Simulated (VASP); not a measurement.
# SrMg (Pm-3m) in VASP: further runs

Runs on SrMg. Level: PBEsol. Tasks: single point.

All numbers are computed with VASP 6.6.1; they aren't measurements. Logs are shortened: lines on timing, memory, paths and dates and some standing lists are left out, and cuts for length are marked.

## Step 1: The cell of the first run

Symmetry: Pm-3m, No. 221, cubic system. Conventional cell: a = 4.103 Å, b = 4.103 Å, c = 4.103 Å, α = 90.00°, β = 90.00°, γ = 90.00°. Sr (site symmetry m-3m) has 8 Mg at 3.55 Å and 6 Sr at 4.10 Å within 4.7 Å. Mg (site symmetry m-3m) has 8 Sr at 3.55 Å and 6 Mg at 4.10 Å within 4.7 Å.

## Step 2: Single point, PBEsol

INCAR reads:

```
PREC = Accurate ; ENCUT = 520
EDIFF = 1E-7 ; ISMEAR = 0
SIGMA = 0.05 ; LREAL = False
LASPH = True ; NELM = 80
ALGO = Normal ; ISIF = 2
LWAVE = False ; LCHARG = True
GGA = PS ; LELF = True
LVHAR = True ; NBANDS = 13
```

KPOINTS reads:

```
Automatic mesh
0
Gamma
  10 10 10
```

POSCAR reads:

```
SrMg
1.0
    4.1034402461      0.0000000000      0.0000000000
    0.0000000000      4.1034402461      0.0000000000
    0.0000000000      0.0000000000      4.1034402461
Sr Mg
1 1
Direct
    0.0000000000      0.0000000000      0.0000000000
    0.5000000000      0.5000000000      0.5000000000
```

Potentials or basis: VASP PAW PBE potentials, release 64 (Sr_sv, Mg).

Started as:

```console
cat potpaw_PBE.64/Sr_sv/POTCAR potpaw_PBE.64/Mg/POTCAR > POTCAR
mpirun -np 1 vasp_std > vasp.out
```

OUTCAR:

```text
PREC = Accurate
   ENCUT = 520
   EDIFF = 1E-7
   ISMEAR = 0
   LREAL = False
   LASPH = True
   NELM = 80
   ISIF = 2
   GGA = PS

 ion  position               nearest neighbor table
   1  0.000  0.000  0.000-   2 3.55   2 3.55   2 3.55   2 3.55   2 3.55   2 3.55   2 3.55   2 3.55

   2  0.500  0.500  0.500-   1 3.55   1 3.55   1 3.55   1 3.55   1 3.55   1 3.55   1 3.55   1 3.55

  LATTYP: Found a simple cubic cell.
 ALAT       =     4.1034402461

  Lattice vectors:

 A1 = (   4.1034402461,   0.0000000000,   0.0000000000)
 A2 = (   0.0000000000,   4.1034402461,   0.0000000000)
 A3 = (   0.0000000000,   0.0000000000,   4.1034402461)

Analysis of symmetry for initial positions (statically):
=====================================================================
 Subroutine PRICEL returns:
 Original cell was already a primitive cell.

 Routine SETGRP: Setting up the symmetry group for a
 simple cubic supercell.

 Subroutine GETGRP returns: Found 48 space group operations
 (whereof 48 operations were pure point group operations)
 out of a pool of 48 trial point group operations.

The static configuration has the point symmetry O_h .

Analysis of symmetry for dynamics (positions and initial velocities):
=====================================================================
 Subroutine PRICEL returns:
 Original cell was already a primitive cell.

 Routine SETGRP: Setting up the symmetry group for a
 simple cubic supercell.

 Subroutine GETGRP returns: Found 48 space group operations
 (whereof 48 operations were pure point group operations)
 out of a pool of 48 trial point group operations.

The dynamic configuration has the point symmetry O_h .

 Subroutine INISYM returns: Found 48 space group operations
 (whereof 48 operations are pure point group operations),
 and found     1 'primitive' translations

----------------------------------------------------------------------------------------

                                     Primitive cell

  volume of cell :      69.0946

  direct lattice vectors                    reciprocal lattice vectors
     4.103440246  0.000000000  0.000000000     0.243697956  0.000000000  0.000000000
     0.000000000  4.103440246  0.000000000     0.000000000  0.243697956  0.000000000
     0.000000000  0.000000000  4.103440246     0.000000000  0.000000000  0.243697956

  length of vectors
     4.103440246  4.103440246  4.103440246     0.243697956  0.243697956  0.243697956

  position of ions in fractional coordinates (direct lattice)
     0.000000000  0.000000000  0.000000000
     0.500000000  0.500000000  0.500000000

  ion indices of the primitive-cell ions
   primitive index   ion index
                 1           1
                 2           2

----------------------------------------------------------------------------------------

 KPOINTS: Automatic mesh

Automatic generation of k-mesh.
 Grid dimensions read from file:
 generate k-points for:   10   10   10

 Generating k-lattice:

  Cartesian coordinates                     Fractional coordinates (reciprocal lattice)
     0.024369796  0.000000000  0.000000000     0.100000000  0.000000000  0.000000000
     0.000000000  0.024369796  0.000000000     0.000000000  0.100000000  0.000000000
     0.000000000  0.000000000  0.024369796     0.000000000  0.000000000  0.100000000

  Length of vectors
     0.024369796  0.024369796  0.024369796

  Shift w.r.t. Gamma in fractional coordinates (k-lattice)
     0.000000000  0.000000000  0.000000000

 Subroutine IBZKPT returns following result:
 ===========================================

 Found     56 irreducible k-points:

 Following reciprocal coordinates:
            Coordinates               Weight
  0.000000  0.000000  0.000000      1.000000
  0.100000  0.000000  0.000000      6.000000
  0.200000  0.000000  0.000000      6.000000
  0.300000  0.000000  0.000000      6.000000
  0.400000  0.000000  0.000000      6.000000
  0.500000  0.000000  0.000000      3.000000
[... 16 lines left out ...]
  0.200000  0.100000  0.100000     24.000000
  0.300000  0.100000  0.100000     24.000000
 [... further k-points ...]
   k-points           NKPTS =     56   k-points in BZ     NKDIM =     56   number of bands    NBANDS=     13
   number of dos      NEDOS =    301   number of ions     NIONS =      2
   total plane-waves  NPLWV =  32768
   dimension x,y,z NGX =    32 NGY =   32 NGZ =   32
   dimension x,y,z NGXF=    64 NGYF=   64 NGZF=   64
   ions per type =               1   1
   NGX,Y,Z   is equivalent  to a cutoff of  12.96, 12.96, 12.96 a.u.
   NGXF,Y,Z  is equivalent  to a cutoff of  25.93, 25.93, 25.93 a.u.
 SYSTEM =  unknown system
   PREC   = accura    normal or accurate (medium, high low for compatibility)
   ISTART =      0    job   : 0-new  1-cont  2-samecut
   ICHARG =      2    charge: 1-file 2-atom 10-const
   ISPIN  =      1    spin polarized calculation?
   LNONCOLLINEAR =      F non collinear calculations
   LSORBIT =      F    spin-orbit coupling
   LASPH  =      T    aspherical Exc in radial PAW
   ENCUT  =  520.0 eV  38.22 Ry    6.18 a.u.   7.63  7.63  7.63*2*pi/ulx,y,z
   NELM   =     80;   NELMIN=  2; NELMDL= -5     # of ELM steps
   EDIFF  = 0.1E-06   stopping-criterion for ELM
   LREAL  =      F    real-space projection
   EDIFFG = 0.1E-05   stopping-criterion for IOM
   NSW    =      0    number of steps for IOM
   IBRION =     -1    ionic relax: 0-MD 1-quasi-New 2-CG
   NFREE  =      0    steps in history (QN), initial steepest desc. (CG)
   ISIF   =      2    stress and relaxation
   ISYM   =      2    0-nonsym 1-usesym 2-fastsym
   POTIM  = 0.5000    time-step for ionic-motion
   TEBEG  =    0.0;   TEEND  =   0.0 temperature during run
   PSTRESS=    0.0 pullay stress
   NELECT =      12.0000    total number of electrons
   NUPDOWN=      -1.0000    fix difference up-down
   EMIN   =  10.00;   EMAX   =-10.00  energy-range for DOS
   EFERMI =   0.00;   METHOD = LEGACY
   ISMEAR =     0;   SIGMA  =   0.05  broadening in eV -4-tet -1-fermi 0-gaus
   EFERMI_NEDOS =   21; number of points for ismear=-14 and -15
   IALGO  =     38    algorithm
   IMIX   =      4    mixing-type and parameters
     AMIX     =   0.40;   BMIX     =  1.00
     AMIX_MAG =   1.60;   BMIX_MAG =  1.00
  volume/ion in A,a.u.               =      34.55       233.14
  Fermi-wavevector in a.u.,A,eV,Ry     =   0.913385  1.726047 11.350958  0.834272
  Thomas-Fermi vector in A             =   2.037890
   LORBIT       =      0    0 simple, 1 ext, 2 COOP (PROOUT), +10 PAW based schemes
   GGA     = PS    functional components
   LHFCALC =     F    Hartree Fock is set to
   AEXX    =    0.0000 exact exchange contribution
   IVDW    =     0    specifies the selected vdW correction
   LEPSILON=     F    determine dielectric tensor
   LRPA    =     F    only Hartree local field effects (RPA)
 non-spin polarized calculation
 Gauss-broadening in eV      SIGMA  =   0.05
  energy-cutoff  :      520.00
  volume of cell :       69.09
 maximum number of plane-waves:      1876
 NGX is ok and might be reduce to    32
   NGX = 15   NGY = 15   NGZ = 15

 number of electron      12.0000000 magnetization

 Free energy of the ion-electron system (eV)
  ---------------------------------------------------
  ext. energy  EPLUGINS =         0.00000000
  ---------------------------------------------------
  free energy    TOTEN  =        -3.68821028 eV

  energy without entropy =       -3.68612663  energy(sigma->0) =       -3.68716846

 E-fermi :   2.0283     XC(G=0):  -8.2008

 val. band max:        1.9723321935   @ k =   0.5000   0.5000   0.1000
 cond. band min:       2.0351476086   @ k =   0.5000   0.5000   0.0000
 fundamental gap:      0.0628154151
 Fermi energy:         2.0283153284

 k-point     1 :       0.0000    0.0000    0.0000
  band No.  band energies     occupation
      1     -33.7430      2.00000
      2     -15.7174      2.00000
      3     -15.7174      2.00000
      4     -15.7174      2.00000
      5      -2.8868      2.00000
      6       2.8245      0.00000
      7       2.8245      0.00000
      8       5.9023      0.00000
      9       5.9023      0.00000
     10       5.9023      0.00000
     11       6.7115      0.00000
     12       6.7115      0.00000
     13       6.7115      0.00000

 k-point     2 :       0.1000    0.0000    0.0000
  band No.  band energies     occupation
      1     -33.7421      2.00000
      2     -15.7349      2.00000
      3     -15.7159      2.00000
      4     -15.7159      2.00000
      5      -2.7780      2.00000
      6       2.7005      0.00000
      7       2.8873      0.00000
      8       5.5602      0.00000
      9       5.5602      0.00000
     10       5.7202      0.00000
     11       6.7423      0.00000
     12       7.0803      0.00000
     13       7.0803      0.00000

 k-point     3 :       0.2000    0.0000    0.0000
  band No.  band energies     occupation
      1     -33.7399      2.00000
      2     -15.7803      2.00000
      3     -15.7118      2.00000
      4     -15.7118      2.00000
      5      -2.4595      2.00000
      6       2.2168      0.00000
      7       3.0670      0.00000
      8       5.0567      0.00000
      9       5.0567      0.00000
     10       5.7031      0.00000
     11       6.8257      0.00000
     12       7.6810      0.00000
     13       7.6810      0.00000

 k-point     4 :       0.3000    0.0000    0.0000
  band No.  band energies     occupation
      1     -33.7372      2.00000
      2     -15.8356      2.00000
      3     -15.7068      2.00000
      4     -15.7068      2.00000
      5      -1.9521      2.00000
      6       1.3954      2.00000
      7       3.3305      0.00000
      8       4.6409      0.00000
      9       4.6409      0.00000
     10       6.2293      0.00000
     11       6.9356      0.00000
     12       8.1134      0.00000
     13       8.3009      0.00000

 k-point     5 :       0.4000    0.0000    0.0000
  band No.  band energies     occupation
      1     -33.7351      2.00000
      2     -15.8797      2.00000
      3     -15.7028      2.00000
      4     -15.7028      2.00000
      5      -1.2860      2.00000
      6       0.4650      2.00000
      7       3.5971      0.00000
      8       4.3735      0.00000
      9       4.3735      0.00000
     10       7.0307      0.00000
     11       7.1435      0.00000
     12       7.3995      0.00000
     13       8.8770      0.00000
[... 257 lines left out ...]
 k-point    22 :       0.1000    0.1000    0.1000
  band No.  band energies     occupation
      1     -33.7405      2.00000
      2     -15.7338      2.00000
      3     -15.7306      2.00000
      4     -15.7306      2.00000
      5      -2.5650      2.00000
      6       2.7635      0.00000
      7       2.7635      0.00000
      8       4.6119      0.00000
      9       5.6065      0.00000
     10       5.6065      0.00000
     11       7.0533      0.00000
     12       7.0533      0.00000
     13       7.4811      0.00000

 k-point    23 :       0.2000    0.1000    0.1000
  band No.  band energies     occupation
      1     -33.7383      2.00000
      2     -15.7767      2.00000
      3     -15.7282      2.00000
      4     -15.7264      2.00000
      5      -2.2561      2.00000
      6       2.3454      0.00000
      7       2.9219      0.00000
      8       4.3025      0.00000
      9       5.0025      0.00000
     10       5.8619      0.00000
     11       6.7219      0.00000
     12       7.7373      0.00000
     13       7.8820      0.00000

 k-point    24 :       0.3000    0.1000    0.1000
  band No.  band energies     occupation
      1     -33.7356      2.00000
      2     -15.8313      2.00000
      3     -15.7229      2.00000
      4     -15.7212      2.00000
      5      -1.7658      2.00000
      6       1.5320      2.00000
      7       3.1619      0.00000
      8       4.3167      0.00000
      9       4.4933      0.00000
     10       6.1131      0.00000
     11       6.7158      0.00000
     12       8.2885      0.00000
     13       8.4017      0.00000

 [... further k-points ...]

------------------------ aborting loop because EDIFF is reached ----------------------------------------

  FORCE on cell =-STRESS in cart. coord.  units (eV):
  Direction    XX          YY          ZZ          XY          YZ          ZX
  --------------------------------------------------------------------------------------
  -------------------------------------------------------------------------------------
  Total        0.2027530      0.2027530      0.2027530     -0.0000000      0.0000000     -0.0000000
  in kB        4.7014694      4.7014694      4.7014694     -0.0000000      0.0000000     -0.0000000
  external PRESSURE =       4.7014694 kB  Pullay stress =       0.0000000 kB

 VOLUME and BASIS-vectors are now :
 -----------------------------------------------------------------------------
  energy-cutoff  :      520.00
  volume of cell :       69.09
      direct lattice vectors                 reciprocal lattice vectors
     4.103440246  0.000000000  0.000000000     0.243697956  0.000000000  0.000000000
     0.000000000  4.103440246  0.000000000     0.000000000  0.243697956  0.000000000
     0.000000000  0.000000000  4.103440246     0.000000000  0.000000000  0.243697956

 POSITION                                       TOTAL-FORCE (eV/Angst)
 -----------------------------------------------------------------------------------
      0.00000      0.00000      0.00000         0.000000      0.000000      0.000000
      2.05172      2.05172      2.05172         0.000000      0.000000      0.000000
 -----------------------------------------------------------------------------------
    total drift:                               -0.000000      0.000000      0.000000

  FREE ENERGIE OF THE ION-ELECTRON SYSTEM (eV)
  ---------------------------------------------------
  free  energy   TOTEN  =        -3.6882102802 eV

  energy  without entropy=       -3.6861266338  energy(sigma->0) =       -3.68716846
```

It took 16 s on 1 thread of Intel Xeon Platinum 8488C (Sapphire Rapids), shared host; peak memory 0.21 GiB.

Results:

```
Free energy            : -3.6882 eV
Pressure               : 0.5 GPa
Band gap on the k mesh : zero (bands 6 and 7 overlap by 1.40 eV)
```

Levels at points of the mesh, in eV from the Fermi level:
| k point | band 3 | band 4 | band 5 | band 6 | band 7 | band 8 | band 9 | band 10 |
| --- | --- | --- | --- | --- | --- | --- | --- | --- |
| (0.00, 0.00, 0.00) | -17.75 | -17.75 | -4.92 | 0.80 | 0.80 | 3.87 | 3.87 | 3.87 |
| (0.50, 0.00, 0.00) | -17.73 | -17.73 | -2.66 | -2.32 | 1.69 | 2.25 | 2.25 | 5.04 |
| (0.50, 0.50, 0.00) | -17.90 | -17.71 | -2.19 | 0.01 | 0.01 | 0.33 | 3.12 | 3.12 |
| (0.50, 0.50, 0.50) | -17.88 | -17.88 | -0.60 | -0.60 | -0.60 | 0.75 | 3.26 | 3.26 |

Caveat: the PAW data sets were made with another functional, which shifts forces and pressure a little.

## Step 3: Single point, PBEsol

This run uses another cell than the first one, of 35.25 Å³/atom.

INCAR reads:

```
PREC = Accurate
ENCUT = 520
EDIFF = 1E-6
ISMEAR = 0
SIGMA = 0.05
LREAL = False
LASPH = True
NELM = 80
ALGO = Normal
ISIF = 2
LWAVE = False
LCHARG = False
GGA = PS
NBANDS = 13
```

KPOINTS reads:

```
regular mesh
0
Gamma
  10 10 10
```

POSCAR reads:

```
SrMg
1.0
    4.1311670348      0.0000000000      0.0000000000
    0.0000000000      4.1311670348      0.0000000000
    0.0000000000      0.0000000000      4.1311670348
Sr Mg
1 1
Direct
    0.0000000000      0.0000000000      0.0000000000
    0.5000000000      0.5000000000      0.5000000000
```

Potentials or basis: VASP PAW PBE potentials, release 64 (Sr_sv, Mg).

Started as:

```console
cat potpaw_PBE.64/Sr_sv/POTCAR potpaw_PBE.64/Mg/POTCAR > POTCAR
mpirun -np 1 vasp_std > vasp.out
```

Wall time 16 s (1 thread of Intel Xeon Platinum 8488C (Sapphire Rapids), shared host); peak memory 0.21 GiB.

Results (log left out):

```yaml
Free_energy: -3.6905 eV
Pressure: 0.0 GPa
Band_gap_on_the_k_mesh: zero (bands 6 and 7 overlap by 1.39 eV)
```

Levels at points of the mesh, in eV from the Fermi level:
```
           k point  band 2  band 3  band 4  band 5  band 6  band 7  band 8  band 9  band 10  band 11
(0.00, 0.00, 0.00)  -17.79  -17.79  -17.79   -4.87    0.82    0.82    3.80    3.80     3.80     4.62
(0.50, 0.00, 0.00)  -17.95  -17.77  -17.77   -2.66   -2.29    1.69    2.24    2.24     4.97     5.07
(0.50, 0.50, 0.00)  -17.93  -17.93  -17.76   -2.16   -0.01   -0.01    0.32    3.10     3.10     5.95
(0.50, 0.50, 0.50)  -17.91  -17.91  -17.91   -0.57   -0.57   -0.57    0.69    3.19     3.19     3.19
```

Caveat: the PAW data sets were made with another functional, which shifts forces and pressure a little.

## Step 4: Single point, PBEsol

This run uses another cell than the first one, of 35.25 Å³/atom.

INCAR reads:

```
SYSTEM = SrMg
ALGO = Normal ; EDIFF = 1E-7
ENCUT = 520 ; GGA = PS
ISIF = 2 ; ISMEAR = 0
LASPH = .TRUE. ; LCHARG = .TRUE.
LELF = .TRUE. ; LREAL = .FALSE.
LVHAR = .TRUE. ; LWAVE = .FALSE.
NBANDS = 13 ; NELM = 60
PREC = Accurate ; SIGMA = 0.05
```

KPOINTS reads:

```
k-points
0
G
  10 10 10
  0 0 0
```

POSCAR is that of step 3.

Started as:

```console
cat potpaw_PBE.64/Sr_sv/POTCAR potpaw_PBE.64/Mg/POTCAR > POTCAR
mpirun -np 1 vasp_std > vasp.out
```

Wall time 19 s (1 thread of Intel Xeon Platinum 8488C (Sapphire Rapids), shared host); peak memory 0.21 GiB.

It converged, with:

* Free energy: -3.6905 eV
* Pressure: 0.0 GPa
* Band gap on the k mesh: zero (bands 6 and 7 overlap by 1.39 eV)

Levels at points of the mesh, in eV from the Fermi level:
| k point | band 3 | band 4 | band 5 | band 6 | band 7 | band 8 | band 9 | band 10 |
| --- | --- | --- | --- | --- | --- | --- | --- | --- |
| (0.00, 0.00, 0.00) | -17.79 | -17.79 | -4.87 | 0.82 | 0.82 | 3.80 | 3.80 | 3.80 |
| (0.50, 0.00, 0.00) | -17.77 | -17.77 | -2.66 | -2.29 | 1.69 | 2.24 | 2.24 | 4.97 |
| (0.50, 0.50, 0.00) | -17.93 | -17.76 | -2.16 | -0.01 | -0.01 | 0.32 | 3.10 | 3.10 |
| (0.50, 0.50, 0.50) | -17.91 | -17.91 | -0.57 | -0.57 | -0.57 | 0.69 | 3.19 | 3.19 |

Caveat: the PAW data sets were made with another functional, which shifts forces and pressure a little.

## Step 5: Single point, PBEsol

This run uses another cell than the first one, of 35.96 Å³/atom.

INCAR reads:

```
SYSTEM = SrMg
  PREC = Accurate
  ENCUT = 520
  EDIFF = 1E-6
  ISMEAR = 0
  SIGMA = 0.05
  LREAL = .FALSE.
  LASPH = .TRUE.
  NELM = 80
  ALGO = Normal
  ISIF = 2
  LWAVE = .FALSE.
  LCHARG = .TRUE.
  GGA = PS
  LELF = .TRUE.
  LVHAR = .TRUE.
  NBANDS = 13
```

KPOINTS reads:

```
Automatic mesh
0
G
  10 10 10
  0 0 0
```

POSCAR reads:

```
SrMg
1.0
    4.1585265542      0.0000000000      0.0000000000
    0.0000000000      4.1585265542      0.0000000000
    0.0000000000      0.0000000000      4.1585265542
Sr Mg
1 1
Direct
    0.0000000000      0.0000000000      0.0000000000
    0.5000000000      0.5000000000      0.5000000000
```

Started as:

```console
cat potpaw_PBE.64/Sr_sv/POTCAR potpaw_PBE.64/Mg/POTCAR > POTCAR
mpirun -np 1 vasp_std > vasp.out
```

It took 16 s on 1 thread of Intel Xeon Platinum 8488C (Sapphire Rapids), shared host; peak memory 0.21 GiB.

Results (log left out):

```
Free energy            : -3.6890 eV
Pressure               : -0.4 GPa
Band gap on the k mesh : zero (bands 6 and 7 overlap by 1.38 eV)
```

Levels at points of the mesh, in eV from the Fermi level:
```csv
k point,band 4,band 5,band 6,band 7,band 8,band 9
"(0.00, 0.00, 0.00)",-17.83,-4.82,0.84,0.84,3.74,3.74
"(0.50, 0.00, 0.00)",-17.81,-2.65,-2.27,1.70,2.22,2.22
"(0.50, 0.50, 0.00)",-17.80,-2.14,-0.02,-0.02,0.32,3.08
"(0.50, 0.50, 0.50)",-17.94,-0.54,-0.54,-0.54,0.64,3.13
```

Caveat: the PAW data sets were made with another functional, which shifts forces and pressure a little.

## Step 6: Overview

| cell | gap on the mesh (eV) | pressure (GPa) |
| --- | --- | --- |
| a = 4.103 Å, 2 atoms | none | 0.5 |
| a = 4.131 Å, 2 atoms | none | 0.0 |
| a = 4.159 Å, 2 atoms | none | -0.4 |

Alike in all rows: task single point; level PBEsol; potentials or basis VASP PAW PBE potentials, release 64 (Sr_sv, Mg); no spin polarisation; k mesh 10 × 10 × 10; cutoff (eV) 520; smearing gaussian 0.05 eV.

Caveats: the PAW data sets were made with another functional, which shifts forces and pressure a little.

Total energies depend on the potentials used, so only differences within one code and one set of settings carry meaning.
